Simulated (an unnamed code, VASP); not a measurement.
# Cross-check of C between VASP and the unnamed code, part 2 of 2

One calculation is typed for both programs; each brings its own data sets. How far apart do they land? Of the first pair: The structure shown is frame 50 of the unnamed code's trajectory.

VASP 6.6.1 and the unnamed code.

So far. Step 6 (VASP: single point, revPBE with D3(BJ), pair 2): The run ends at a pressure of 9.31 GPa, with forces up to 4.6 eV/Å.

## (9) VASP: single point, revPBE with D3(BJ), pair 3

Level of this step: revPBE with D3(BJ); plane waves and PAW (C) (VASP).

The same cell, functional, mesh and smearing now go to VASP, with its own data sets.

File INCAR:

```
SYSTEM = C
PREC = Accurate
ENCUT = 520
EDIFF = 1E-06
NELM = 120
ISMEAR = 0
SIGMA = 0.05
LREAL = Auto
ALGO = Normal
GGA = RE
IVDW = 12
NBANDS = 216
LORBIT = 11
LWAVE = .FALSE.
LCHARG = .FALSE.
ISIF = 2
LASPH = .TRUE.
GGA_COMPAT = .FALSE.
EFERMI = MIDGAP
NCORE = 2
```

File POSCAR:

```
C
1.0
   10.0814000000      0.0000000000      0.0000000000
   -5.0407000000      8.7307000000      0.0000000000
    0.0000000000      0.0000000000      9.7205000000
C
80
Direct
    0.3961436486      0.1048827700      0.1323800216
    0.4051198161      0.1765379637      0.0043619155
    0.3698205700      0.3094826303      0.9960495859
    0.3339588094      0.3559966555      0.1209917185
    0.2091154478      0.3908735840      0.1228640502
    0.1356592013      0.3889607935      0.2437117432
    0.9780107177      0.3300766262      0.9940949540
    0.8895654239      0.2854295761      0.1211048814
    0.7403669493      0.1404240210      0.1267527391
    0.6866781202      0.0644507313      0.2535260532
    0.5958787024      0.8913031028      0.0034154622
    0.6077470930      0.8268180100      0.1268556144
    0.6312125930      0.7018681205      0.1319273700
    0.6636291260      0.6527884362      0.2546679698
    0.7749290974      0.6031246063      0.2532585772
    0.8507999810      0.6072479870      0.1298698627
    0.0156630883      0.6678845912      0.1299624505
    0.0959858945      0.7213625482      0.2570546783
    0.2508438250      0.8544561146      0.2557481611
    0.3159410992      0.9328919789      0.1289748470
    0.3871044170      0.1004730434      0.3742708708
    0.4070042724      0.1800886527      0.2527853505
    0.3764697961      0.3112350671      0.2451005607
    0.3273670224      0.3496970461      0.3712669101
    0.2081677702      0.3898312850      0.3716166864
    0.1480254126      0.4052023320      0.4948099378
    0.9684278598      0.3288052504      0.2485365979
    0.8980641378      0.2839176698      0.3740959827
    0.7519539543      0.1398513292      0.3776143203
    0.6789744489      0.0648745232      0.5047991358
    0.5995775142      0.8966176824      0.2520137853
    0.5902306254      0.8170593423      0.3760814773
    0.6287429657      0.7005394756      0.3853093977
    0.6641592804      0.6575188702      0.5074224577
    0.7716892813      0.6030329756      0.5098091662
    0.8487494635      0.6075114252      0.3872948922
    0.0146340323      0.6675524299      0.3846407078
    0.0925878732      0.7175026057      0.5099840543
    0.2466294269      0.8599539556      0.5069183684
    0.3087966547      0.9321131181      0.3777686333
    0.3914908183      0.1019849497      0.6316238877
    0.3977997372      0.1774313629      0.5086055244
    0.3659470383      0.3021521757      0.4990072527
    0.3381614595      0.3578750845      0.6241448485
    0.2132618929      0.3975397162      0.6254719407
    0.1421909573      0.3846656053      0.7491178437
    0.9830168409      0.3289197888      0.5017746001
    0.8929631913      0.2701845213      0.6244226120
    0.7387117917      0.1379270849      0.6288153902
    0.6747058771      0.0642331085      0.7545702382
    0.5958069033      0.9013366626      0.5043979219
    0.5882254071      0.8242179894      0.6259040173
    0.6230504811      0.6985579621      0.6324777532
    0.6668605443      0.6559382409      0.7593127926
    0.7848517631      0.6112453755      0.7622550280
    0.8521238195      0.6133872427      0.6341854843
    0.0137447339      0.6696026665      0.6372100201
    0.1018818711      0.7196444730      0.7609485109
    0.2508988741      0.8486146586      0.7490766936
    0.3120146600      0.9381721970      0.6237333471
    0.3763499900      0.0931884041      0.8793889203
    0.3997190448      0.1803177294      0.7528419320
    0.3757718239      0.3097002531      0.7474512628
    0.3376340739      0.3534080887      0.8715703925
    0.2246918743      0.4055803086      0.8752739057
    0.1422870280      0.3967608554      0.9958644103
    0.9779712696      0.3204554045      0.7445913276
    0.8942305051      0.2771828147      0.8699038115
    0.7342923477      0.1429553186      0.8794300705
    0.6716931397      0.0592392363      0.0031891364
    0.5962766153      0.8953921221      0.7525950311
    0.5909615681      0.8200487933      0.8796563963
    0.6303348400      0.7000927761      0.8829278329
    0.6669721703      0.6544950577      0.0089604444
    0.7774075992      0.6036972980      0.0052877938
    0.8531722770      0.6023113840      0.8837199733
    0.0200209667      0.6522386521      0.8823928810
    0.1032502062      0.7192664964      0.0030656859
    0.2572749648      0.8504358184      0.0031479862
    0.3080224434      0.9286998752      0.8767038733
```

File KPOINTS:

```
Automatic mesh
0
Gamma
1 1 1
0 0 0
```

The projector-augmented-wave data sets are C (PBE family, release 64).

Run with:

```
mpirun -np 8 vasp_gam
```

Output:

```text
[... set-up lines as in an earlier step ...]
 entering main loop
       N       E                     dE             d eps       ncg     rms          rms(c)
DAV:   1     0.267421742318E+04    0.26742E+04   -0.17852E+05   448   0.144E+03
DAV:   2    -0.436616428659E+03   -0.31108E+04   -0.29179E+04   592   0.339E+02
DAV:   3    -0.726927882328E+03   -0.29031E+03   -0.28459E+03   504   0.105E+02
DAV:   4    -0.735932801889E+03   -0.90049E+01   -0.89541E+01   528   0.205E+01
[...]
DAV:  14    -0.690988201218E+03    0.35348E-03   -0.14392E-04   472   0.253E-02    0.957E-03
DAV:  15    -0.690988140864E+03    0.60354E-04   -0.41850E-05   480   0.131E-02    0.315E-03
DAV:  16    -0.690988140645E+03    0.21981E-06   -0.28127E-06   400   0.360E-03
   1 F= -.71229619E+03 E0= -.71229619E+03  d E =-.209770-157
```

From OUTCAR (step 9):

```text
  FREE ENERGIE OF THE ION-ELECTRON SYSTEM (eV)
  ---------------------------------------------------
  free  energy   TOTEN  =      -712.2961870407 eV

  energy  without entropy=     -712.2961870407  energy(sigma->0) =     -712.29618704

[... 1 part as in an earlier step ...]
```

The run ends at a pressure of 1.37 GPa, with forces up to 3.7 eV/Å.

## (10) Differences

Forces on 10 of the 80 atoms, those with the largest forces and the largest differences (eV/Å; atoms numbered as in POSCAR):

| atom | unnamed code x, y, z | VASP x, y, z |
| --- | --- | --- |
| C1 | 0.195, -2.190, -2.680 | 0.210, -2.211, -2.684 |
| C21 | 0.017, -0.167, 3.387 | 0.035, -0.175, 3.401 |
| C23 | -0.841, -0.564, 1.455 | -0.812, -0.569, 1.453 |
| C26 | -0.519, -2.043, 3.003 | -0.525, -2.024, 3.005 |
| C39 | -0.526, -1.942, -2.706 | -0.532, -1.967, -2.710 |
| C42 | -0.167, 0.070, -3.679 | -0.156, 0.075, -3.694 |
| C45 | 2.958, 0.405, -2.244 | 2.963, 0.418, -2.251 |
| C60 | -0.051, -1.082, 3.500 | -0.026, -1.084, 3.509 |
| C76 | 0.298, 0.592, -0.119 | 0.330, 0.584, -0.123 |
| C77 | -1.174, 1.621, 0.387 | -1.188, 1.590, 0.382 |

The forces differ by 11 meV/Å r.m.s., which is 1.0 % of the r.m.s. force of 1.168 eV/Å (both taken over all components). Where the cell holds vacuum, a pressure given here is an average over it and none of the material.

## (11) Outcome

```yaml
r_m_s_force_difference_single_point_revpbe_with_d3_bj_pair_1: 1.0 % of the r.m.s. force
r_m_s_force_difference_single_point_revpbe_with_d3_bj_pair_2: 0.85 % of the r.m.s. force
r_m_s_force_difference_single_point_revpbe_with_d3_bj_pair_3: 0.97 % of the r.m.s. force
```

**Reading.** The r.m.s. force difference is 1.0 % of the r.m.s. force (single point, revPBE with D3(BJ), pair 1), within the 3 % picked in this series as the mark of a large difference. How closely two codes agree says nothing of how well the functional describes the real material.

[Lines on the potential files, build, host, timing and source positions are cut from VASP's logs without a mark.]

[Logs are printed without paths, hosts, clocks, repeated set-up lines and the standing remarks that a program may print on its own settings, such as how far it seeks lower states.]

[Hosts, paths, dates, database ids (printed as entryN), source tags and the programs' standing remarks are cut or masked in the printed files.]

[VASP runs that did not converge can be left out without a line of their own.]
